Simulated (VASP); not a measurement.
OSZICAR of a VASP run on Ta:

**OSZICAR**
```
       N       E                     dE             d eps       ncg     rms          rms(c)
DAV:   1     0.502894940680E+03    0.50289E+03   -0.34517E+04  3186   0.128E+03
DAV:   2    -0.499807669049E+02   -0.55288E+03   -0.54234E+03  2788   0.383E+02
DAV:   3    -0.729619593979E+02   -0.22981E+02   -0.22050E+02  3199   0.671E+01
DAV:   4    -0.738804719024E+02   -0.91851E+00   -0.88756E+00  3260   0.117E+01
DAV:   5    -0.739181903308E+02   -0.37718E-01   -0.37295E-01  3313   0.198E+00    0.314E+01
DAV:   6    -0.113694504806E+03   -0.39776E+02   -0.31259E+02  3654   0.755E+01    0.268E+01
DAV:   7    -0.802690405101E+02    0.33425E+02   -0.72822E+02  3700   0.502E+01    0.222E+01
DAV:   8    -0.736780905049E+02    0.65910E+01   -0.98250E+01  3143   0.295E+01    0.984E+00
DAV:   9    -0.686593090612E+02    0.50188E+01   -0.16890E+01  3269   0.133E+01    0.454E+00
DAV:  10    -0.687793389497E+02   -0.12003E+00   -0.21014E+00  3136   0.527E+00    0.385E+00
DAV:  11    -0.688267109743E+02   -0.47372E-01   -0.40829E-01  3263   0.507E+00    0.361E+00
DAV:  12    -0.687133675244E+02    0.11334E+00   -0.74974E-02  2975   0.153E+00    0.306E+00
DAV:  13    -0.686064204106E+02    0.10695E+00   -0.10356E-01  3053   0.136E+00    0.193E+00
DAV:  14    -0.685274984803E+02    0.78922E-01   -0.15588E-01  3183   0.269E+00    0.938E-01
DAV:  15    -0.685279161974E+02   -0.41772E-03   -0.27698E-02  2867   0.871E-01    0.558E-01
DAV:  16    -0.685184622332E+02    0.94540E-02   -0.29106E-02  3311   0.141E+00    0.101E-01
DAV:  17    -0.685184655622E+02   -0.33290E-05   -0.58595E-03  3189   0.381E-01    0.104E-01
DAV:  18    -0.685184519631E+02    0.13599E-04   -0.54935E-04  2907   0.140E-01    0.801E-02
DAV:  19    -0.685184394443E+02    0.12519E-04   -0.49103E-04  3184   0.184E-01    0.284E-02
DAV:  20    -0.685185233795E+02   -0.83935E-04   -0.18330E-04  2458   0.840E-02    0.265E-02
DAV:  21    -0.685185730739E+02   -0.49694E-04   -0.31715E-05  2193   0.369E-02    0.161E-02
DAV:  22    -0.685186129250E+02   -0.39851E-04   -0.11088E-05  1841   0.322E-02    0.121E-02
DAV:  23    -0.685186507973E+02   -0.37872E-04   -0.16576E-05  1793   0.157E-02    0.561E-03
DAV:  24    -0.685186609762E+02   -0.10179E-04   -0.32716E-06  1647   0.101E-02    0.279E-03
DAV:  25    -0.685186797967E+02   -0.18821E-04   -0.16419E-06  1582   0.737E-03    0.222E-03
DAV:  26    -0.685186875943E+02   -0.77976E-05   -0.71210E-07  1539   0.298E-03
   1 F= -.68518688E+02 E0= -.68517434E+02  d E =-.685187E+02
       N       E                     dE             d eps       ncg     rms          rms(c)
DAV:   1    -0.684976499801E+02    0.21030E-01   -0.11062E+01  2425   0.210E+01    0.751E-01
DAV:   2    -0.685658780586E+02   -0.68228E-01   -0.69192E-01  2596   0.571E+00    0.419E-01
DAV:   3    -0.685862342224E+02   -0.20356E-01   -0.20740E-01  3313   0.327E+00    0.769E-01
DAV:   4    -0.685596532272E+02    0.26581E-01   -0.93853E-02  3373   0.195E+00    0.184E-01
DAV:   5    -0.685600868589E+02   -0.43363E-03   -0.10762E-02  3112   0.711E-01    0.130E-01
DAV:   6    -0.685596524105E+02    0.43445E-03   -0.24870E-03  2998   0.406E-01    0.760E-02
DAV:   7    -0.685596381638E+02    0.14247E-04   -0.42740E-04  3014   0.113E-01    0.264E-02
DAV:   8    -0.685596288882E+02    0.92756E-05   -0.66605E-05  2524   0.457E-02
   2 F= -.68559629E+02 E0= -.68558431E+02  d E =-.409413E-01
       N       E                     dE             d eps       ncg     rms          rms(c)
DAV:   1    -0.684904529915E+02    0.69185E-01   -0.15339E+01  2425   0.248E+01    0.930E-01
DAV:   2    -0.685873520992E+02   -0.96899E-01   -0.98610E-01  2617   0.679E+00    0.520E-01
DAV:   3    -0.686183920107E+02   -0.31040E-01   -0.32410E-01  3320   0.406E+00    0.972E-01
DAV:   4    -0.685775165296E+02    0.40875E-01   -0.15551E-01  3349   0.248E+00    0.216E-01
DAV:   5    -0.685783045547E+02   -0.78803E-03   -0.14321E-02  3051   0.802E-01    0.149E-01
DAV:   6    -0.685777408703E+02    0.56368E-03   -0.30909E-03  2999   0.460E-01    0.908E-02
DAV:   7    -0.685776956586E+02    0.45212E-04   -0.73292E-04  2937   0.154E-01    0.261E-02
DAV:   8    -0.685776908348E+02    0.48238E-05   -0.11077E-04  2847   0.565E-02    0.117E-02
DAV:   9    -0.685776925140E+02   -0.16793E-05   -0.12967E-05  1892   0.188E-02
   3 F= -.68577693E+02 E0= -.68577621E+02  d E =-.590049E-01
       N       E                     dE             d eps       ncg     rms          rms(c)
DAV:   1    -0.685775297110E+02    0.16112E-03   -0.34887E-02  2439   0.119E+00    0.465E-02
DAV:   2    -0.685777651894E+02   -0.23548E-03   -0.22924E-03  2681   0.335E-01    0.291E-02
DAV:   3    -0.685778109286E+02   -0.45739E-04   -0.85508E-04  3320   0.207E-01    0.441E-02
DAV:   4    -0.685777267059E+02    0.84223E-04   -0.31550E-04  2764   0.129E-01    0.120E-02
DAV:   5    -0.685777279621E+02   -0.12562E-05   -0.39947E-05  2385   0.468E-02
   4 F= -.68577728E+02 E0= -.68577623E+02  d E =-.590404E-01
       N       E                     dE             d eps       ncg     rms          rms(c)
DAV:   1    -0.685774215312E+02    0.30517E-03   -0.23704E-01  2418   0.309E+00    0.819E-02
DAV:   2    -0.685791053130E+02   -0.16838E-02   -0.15358E-02  2523   0.887E-01    0.954E-02
DAV:   3    -0.685787664321E+02    0.33888E-03   -0.43772E-03  3252   0.475E-01    0.613E-02
DAV:   4    -0.685786180143E+02    0.14842E-03   -0.52554E-04  3237   0.163E-01    0.223E-02
DAV:   5    -0.685786252559E+02   -0.72416E-05   -0.71366E-05  2742   0.457E-02
   5 F= -.68578625E+02 E0= -.68578546E+02  d E =-.897294E-03
       N       E                     dE             d eps       ncg     rms          rms(c)
DAV:   1    -0.685698172671E+02    0.88007E-02   -0.21385E+00  2418   0.928E+00    0.248E-01
DAV:   2    -0.685850871925E+02   -0.15270E-01   -0.13966E-01  2509   0.268E+00    0.295E-01
DAV:   3    -0.685819527234E+02    0.31345E-02   -0.40147E-02  3252   0.140E+00    0.184E-01
DAV:   4    -0.685806343069E+02    0.13184E-02   -0.47058E-03  3261   0.486E-01    0.685E-02
DAV:   5    -0.685806720407E+02   -0.37734E-04   -0.58334E-04  3158   0.122E-01    0.240E-02
DAV:   6    -0.685806718139E+02    0.22682E-06   -0.14326E-04  2601   0.775E-02    0.150E-02
DAV:   7    -0.685806703939E+02    0.14200E-05   -0.51354E-05  2413   0.619E-02
   6 F= -.68580670E+02 E0= -.68580675E+02  d E =-.294243E-02
       N       E                     dE             d eps       ncg     rms          rms(c)
DAV:   1    -0.685384534597E+02    0.42218E-01   -0.85495E+00  2418   0.186E+01    0.496E-01
DAV:   2    -0.686009014286E+02   -0.62448E-01   -0.55989E-01  2537   0.539E+00    0.625E-01
DAV:   3    -0.685868182483E+02    0.14083E-01   -0.16316E-01  3228   0.274E+00    0.367E-01
DAV:   4    -0.685817723427E+02    0.50459E-02   -0.17721E-02  3220   0.953E-01    0.138E-01
DAV:   5    -0.685818917893E+02   -0.11945E-03   -0.25856E-03  3229   0.278E-01    0.502E-02
DAV:   6    -0.685818728651E+02    0.18924E-04   -0.45750E-04  3040   0.160E-01    0.282E-02
DAV:   7    -0.685818843297E+02   -0.11465E-04   -0.11929E-04  2637   0.808E-02    0.158E-02
DAV:   8    -0.685818749595E+02    0.93702E-05   -0.62563E-05  2516   0.667E-02
   7 F= -.68581875E+02 E0= -.68581879E+02  d E =-.414700E-02
       N       E                     dE             d eps       ncg     rms          rms(c)
DAV:   1    -0.685751096202E+02    0.67747E-02   -0.13846E+00  2418   0.747E+00    0.211E-01
DAV:   2    -0.685849385403E+02   -0.98289E-02   -0.88399E-02  2636   0.214E+00    0.226E-01
DAV:   3    -0.685834488982E+02    0.14896E-02   -0.27134E-02  3237   0.117E+00    0.171E-01
DAV:   4    -0.685822693673E+02    0.11795E-02   -0.47151E-03  3158   0.457E-01    0.570E-02
DAV:   5    -0.685822710190E+02   -0.16517E-05   -0.78151E-04  3129   0.217E-01    0.360E-02
DAV:   6    -0.685822541104E+02    0.16909E-04   -0.18784E-04  2971   0.113E-01    0.167E-02
DAV:   7    -0.685822563379E+02   -0.22274E-05   -0.22976E-05  1995   0.304E-02
   8 F= -.68582256E+02 E0= -.68582144E+02  d E =-.381378E-03
```

Task: Which electronic solver shows in the log?

Result: It is blocked Davidson (ALGO = Normal, or the opening steps of other solvers). The INCAR had ALGO = Normal.

Task: Can the final energy be trusted as converged?

Result: Self-consistency was reached. It stopped with EDIFF = 1E-5, NELM = 100, NSW = 50 and EDIFFG = -0.03 after 8 ionic steps (PBE GGA, plane waves, VASP's PBE PAW potentials (set 64)).

The cell is a thin slab with vacuum, built from Ta (bcc): (110) face.
